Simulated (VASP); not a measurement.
# Pb in VASP: single point with LDA

Aim: the single point of Pb with LDA.

All numbers are computed with VASP 6.6.1; they aren't measurements. Logs are shortened: lines on timing, memory, paths and dates and some standing lists are left out, and cuts for length are marked.

## 1. The cell of the first run

The cell holds a slab with vacuum, 6 atoms: a = 3.500 Å, b = 3.500 Å, c = 30.289 Å, α = 90.00°, β = 90.00°, γ = 120.00°.

## 2. Single point, LDA

INCAR reads:

```
PREC     = Accurate       # precision mode
ENCUT    = 520            # plane-wave cutoff, eV
EDIFF    = 1E-7           # SCF threshold, eV
ISMEAR   = 1              # smearing method
SIGMA    = 0.1            # smearing width, eV
LREAL    = F              # projectors in reciprocal space
LASPH    = T              # aspherical terms in the spheres
NELM     = 80             # most SCF steps
ALGO     = Normal         # electronic algorithm
ISIF     = 2              # what is computed and relaxed
LWAVE    = F              # write WAVECAR
LCHARG   = T              # write CHGCAR
LDIPOL   = T            
IDIPOL   = 3            
DIPOL    = 0.5 0.5 0.500
GGA      = CA             # functional
LELF     = T              # ELF
LVHAR    = T            
LVACPOTAV= T            
NBANDS   = 51             # bands
```

KPOINTS reads:

```
regular mesh
0
Gamma
  12 12 1
```

POSCAR reads:

```
Pb
1.0
    3.5001785669      0.0000000000      0.0000000000
   -1.7500892834      3.0312435567      0.0000000000
    0.0000000000      0.0000000000     30.2894191624
Pb
6
Direct
    0.0000000000      0.0000000000      0.2719604618
    0.3333333333      0.6666666667      0.3599040716
    0.6666666667      0.3333333333      0.4528237267
    0.0000000000      0.0000000000      0.5471762733
    0.3333333333      0.6666666667      0.6400959283
    0.6666666667      0.3333333333      0.7280395377
```

Potentials or basis: VASP PAW LDA potentials, release 64 (Pb_d).

Command:

```bash
cat potpaw_LDA.64/Pb_d/POTCAR > POTCAR
mpirun -np 1 vasp_std > vasp.out
```

OUTCAR:

```text
PREC = Accurate
   ENCUT = 520
   EDIFF = 1E-7
   ISMEAR = 1
   LREAL = F
   LASPH = T
   NELM = 80
   ISIF = 2
   GGA = CA

 ion  position               nearest neighbor table
   1  0.000  0.000  0.272-   2 3.34   2 3.34   2 3.34
   2  0.333  0.667  0.360-   1 3.34   1 3.34   1 3.34   3 3.46   3 3.46   3 3.46
   3  0.667  0.333  0.453-   2 3.46   2 3.46   2 3.46   4 3.50   4 3.50   4 3.50
   4  0.000  0.000  0.547-   5 3.46   5 3.46   5 3.46   3 3.50   3 3.50   3 3.50
   5  0.333  0.667  0.640-   6 3.34   6 3.34   6 3.34   4 3.46   4 3.46   4 3.46
   6  0.667  0.333  0.728-   5 3.34   5 3.34   5 3.34

  LATTYP: Found a hexagonal cell.
 ALAT       =     3.5001785669
 C/A-ratio  =     8.6536782577

  Lattice vectors:

 A1 = (   3.5001785669,   0.0000000000,   0.0000000000)
 A2 = (  -1.7500892834,   3.0312435567,   0.0000000000)
 A3 = (   0.0000000000,   0.0000000000,  30.2894191624)

Analysis of symmetry for initial positions (statically):
=====================================================================
 Subroutine PRICEL returns:
 Original cell was already a primitive cell.

 Routine SETGRP: Setting up the symmetry group for a
 hexagonal supercell.

 Subroutine GETGRP returns: Found 12 space group operations
 (whereof  6 operations were pure point group operations)
 out of a pool of 24 trial point group operations.

The static configuration has the point symmetry C_3v.
 The point group associated with its full space group is D_3d.

Analysis of symmetry for dynamics (positions and initial velocities):
=====================================================================
 Subroutine PRICEL returns:
 Original cell was already a primitive cell.

 Routine SETGRP: Setting up the symmetry group for a
 hexagonal supercell.

 Subroutine GETGRP returns: Found 12 space group operations
 (whereof  6 operations were pure point group operations)
 out of a pool of 24 trial point group operations.

The dynamic configuration has the point symmetry C_3v.
 The point group associated with its full space group is D_3d.

 Subroutine INISYM returns: Found 12 space group operations
 (whereof  6 operations are pure point group operations),
 and found     1 'primitive' translations

----------------------------------------------------------------------------------------

                                     Primitive cell

[... 98 lines left out ...]
   ISIF   =      2    stress and relaxation
   ISYM   =      2    0-nonsym 1-usesym 2-fastsym
   POTIM  = 0.5000    time-step for ionic-motion
   TEBEG  =    0.0;   TEEND  =   0.0 temperature during run
   PSTRESS=    0.0 pullay stress
   NELECT =      84.0000    total number of electrons
   NUPDOWN=      -1.0000    fix difference up-down
   EMIN   =  10.00;   EMAX   =-10.00  energy-range for DOS
   EFERMI =   0.00;   METHOD = LEGACY
   ISMEAR =     1;   SIGMA  =   0.10  broadening in eV -4-tet -1-fermi 0-gaus
   EFERMI_NEDOS =   21; number of points for ismear=-14 and -15
   IALGO  =     38    algorithm
   IMIX   =      4    mixing-type and parameters
     AMIX     =   0.40;   BMIX     =  1.00
     AMIX_MAG =   1.60;   BMIX_MAG =  1.00
  volume/ion in A,a.u.               =      53.56       361.45
  Fermi-wavevector in a.u.,A,eV,Ry     =   1.046728  1.978030 14.907087  1.095640
  Thomas-Fermi vector in A             =   2.181579
   LORBIT       =      0    0 simple, 1 ext, 2 COOP (PROOUT), +10 PAW based schemes
   GGA     = CA    functional components
   LHFCALC =     F    Hartree Fock is set to
   AEXX    =    0.0000 exact exchange contribution
   IVDW    =     0    specifies the selected vdW correction
   LEPSILON=     F    determine dielectric tensor
   LRPA    =     F    only Hartree local field effects (RPA)
 non-spin polarized calculation
 Methfessel and Paxton  Order N= 1 SIGMA  =   0.10
  energy-cutoff  :      520.00
  volume of cell :      321.37
 maximum number of plane-waves:      8729
 NGX is ok and might be reduce to    28
   NGX = 13   NGY = 13   NGZ =113

 dipolmoment           0.000000      0.000000      0.000000 electrons x Angstroem

 number of electron      83.9999994 magnetization

 dipolmoment           0.000000      0.000000     -0.000002 electrons x Angstroem

 Free energy of the ion-electron system (eV)
  ---------------------------------------------------
  ext. energy  EPLUGINS =         0.00000000
  ---------------------------------------------------
  free energy    TOTEN  =       -24.93606284 eV

  energy without entropy =      -24.93780154  energy(sigma->0) =      -24.93664241

 E-fermi :   2.1648     XC(G=0):  -6.3532

 val. band max:        2.1428569147   @ k =   0.4167   0.1667   0.0000
 cond. band min:       2.1945227690   @ k =   0.2500   0.1667   0.0000
 fundamental gap:      0.0516658543
 Fermi energy:         2.1648210057

 k-point     1 :       0.0000    0.0000    0.0000
  band No.  band energies     occupation
      1     -14.8835      2.00000
      2     -14.8683      2.00000
      3     -14.8480      2.00000
      4     -14.8480      2.00000
      5     -14.8404      2.00000
      6     -14.8404      2.00000
[... 1015 lines left out ...]
     50       4.5341      0.00000
     51       4.8042      0.00000

------------------------ aborting loop because EDIFF is reached ----------------------------------------

  FORCE on cell =-STRESS in cart. coord.  units (eV):
  Direction    XX          YY          ZZ          XY          YZ          ZX
  --------------------------------------------------------------------------------------
  -------------------------------------------------------------------------------------
  Total       -2.2565017     -2.2565017     -0.0391008     -0.0000000      0.0000000      0.0000000
  in kB      -11.2497862    -11.2497862     -0.1949369     -0.0000000      0.0000000      0.0000000
  external PRESSURE =      -7.5648364 kB  Pullay stress =       0.0000000 kB

 VOLUME and BASIS-vectors are now :
 -----------------------------------------------------------------------------
  energy-cutoff  :      520.00
  volume of cell :      321.37
      direct lattice vectors                 reciprocal lattice vectors
     3.500178567  0.000000000  0.000000000     0.285699710  0.164948804  0.000000000
    -1.750089283  3.031243557  0.000000000     0.000000000  0.329897608  0.000000000
     0.000000000  0.000000000 30.289419162     0.000000000  0.000000000  0.033014829

 POSITION                                       TOTAL-FORCE (eV/Angst)
 -----------------------------------------------------------------------------------
      0.00000      0.00000      8.23752         0.000000     -0.000000     -0.011650
     -0.00000      2.02083     10.90129         0.000000     -0.000000      0.004408
      1.75009      1.01041     13.71577         0.000000      0.000000      0.026340
      0.00000      0.00000     16.57365        -0.000000     -0.000000     -0.026340
     -0.00000      2.02083     19.38813        -0.000000      0.000000     -0.004408
      1.75009      1.01041     22.05189        -0.000000      0.000000      0.011650
 -----------------------------------------------------------------------------------
    total drift:                                0.000000     -0.000000     -0.000149

  FREE ENERGIE OF THE ION-ELECTRON SYSTEM (eV)
  ---------------------------------------------------
  free  energy   TOTEN  =       -24.9360628421 eV

  energy  without entropy=      -24.9378015444  energy(sigma->0) =      -24.93664241

 vacuum level on the upper side and lower side of the slab         6.309         6.309
```

OSZICAR:

```text
N       E                     dE             d eps       ncg     rms          rms(c)
DAV:   1     0.103926638767E+04    0.10393E+04   -0.39832E+04  2018   0.169E+03
DAV:   2     0.920216750897E+02   -0.94724E+03   -0.93277E+03  1965   0.482E+02
DAV:   3    -0.186769456701E+02   -0.11070E+03   -0.10888E+03  2306   0.215E+02
[... 18 lines left out ...]
DAV:  22    -0.249360597363E+02   -0.91438E-05   -0.53416E-07  1320   0.486E-03    0.471E-04
DAV:  23    -0.249360621374E+02   -0.24012E-05   -0.18025E-07  1354   0.563E-03    0.320E-04
DAV:  24    -0.249360627022E+02   -0.56478E-06   -0.37692E-08  1342   0.283E-03    0.175E-04
DAV:  25    -0.249360628311E+02   -0.12886E-06   -0.77729E-09  1248   0.911E-04    0.382E-05
DAV:  26    -0.249360628421E+02   -0.11072E-07   -0.24136E-09  1166   0.483E-04
   1 F= -.24936063E+02 E0= -.24936642E+02  d E =0.173870E-02
```

stdout:

```text
POSCAR found type information on POSCAR Pb
 POSCAR found :  1 types and       6 ions
 scaLAPACK will be used
 LDA part: xc-table for (Slater(with rela. corr.)+CA(PZ))
 , standard interpolation
 POSCAR, INCAR and KPOINTS ok, starting setup
 FFT: planning ... GRIDC
 FFT: planning ... GRID_SOFT
 FFT: planning ... GRID
 WAVECAR not read
 entering main loop
 -----------------------------------------------------------------------------
|                                                                             |
|           W    W    AA    RRRRR   N    N  II  N    N   GGGG   !!!           |
|           W    W   A  A   R    R  NN   N  II  NN   N  G    G  !!!           |
|           W    W  A    A  R    R  N N  N  II  N N  N  G       !!!           |
|           W WW W  AAAAAA  RRRRR   N  N N  II  N  N N  G  GGG   !            |
|           WW  WW  A    A  R   R   N   NN  II  N   NN  G    G                |
|           W    W  A    A  R    R  N    N  II  N    N   GGGG   !!!           |
|                                                                             |
|     Did not find any points to average over, which means that no vacuum     |
|     field-free region was found. Please increase the size of  your cell     |
|     in the dimension of the dipole correction to obtain accurate            |
|     workfunction values.                                                    |
|                                                                             |
 -----------------------------------------------------------------------------
```

Wall time 15 min (1 thread of AMD EPYC 7R43 (Zen 3), shared host); peak memory 0.41 GiB.

Results:

```yaml
Free_energy: -24.9361 eV
Largest_force: 0.026 eV/Å
Band_gap_on_the_k_mesh: zero (bands 42 and 43 overlap by 5.08 eV)
```

Forces in eV/Å, atoms in the order of the input:
```
Pb   0.000  0.000 -0.012
Pb   0.000  0.000  0.004
Pb   0.000  0.000  0.026
Pb   0.000  0.000 -0.026
Pb   0.000  0.000 -0.004
Pb   0.000  0.000  0.012
```

Caveat: spin-orbit coupling is left out, which moves the levels of the heavy elements.
